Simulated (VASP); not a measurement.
BN (relaxed from the alpha-GeTe structure, space group F-43m): computed properties

Computed with r2SCAN meta-GGA, VASP's PBE PAW potentials (set 64) (plane waves; VASP 6.6.1).

```
Property                                                                                                             Result
---------------------------------------------  ----------------------------------------------------------------------------
space group                                                                                                     F-43m (216)
cell                                           a = 3.6132 Å, b = 3.6132 Å, c = 3.6132 Å, α = 90.00°, β = 90.00°, γ = 90.00°
volume per atom                                                                                                5.90 Å³/atom
band gap (over mesh and band path)                                                                                  4.98 eV
smallest direct gap (over mesh and band path)                                                                       9.53 eV
band-edge character                                                                                        indirect, Γ to X
density                                                                                                          3.49 g/cm³
mean ε∞ (independent particles)                                                                                        4.41
```

```cif
data_BN
_chemical_formula_sum 'B1 N1'
_space_group_name_H-M_alt 'P 1'
_space_group_IT_number 1
_cell_length_a 2.55498
_cell_length_b 2.55498
_cell_length_c 2.55498
_cell_angle_alpha 59.997
_cell_angle_beta 59.997
_cell_angle_gamma 59.997
loop_
_space_group_symop_operation_xyz
  'x, y, z'
loop_
_atom_site_label
_atom_site_type_symbol
_atom_site_fract_x
_atom_site_fract_y
_atom_site_fract_z
_atom_site_occupancy
B1 B 0.87500 0.87500 0.87500 1
N1 N 0.12500 0.12500 0.12500 1
```

The structure was generated: BN was put into the alpha-GeTe type (R3m), which need not be its known phase. It was relaxed first, which changed the volume by +7 %. The relaxed cell has space group F-43m. Symmetry was kept, so distortions that lower it aren't found.
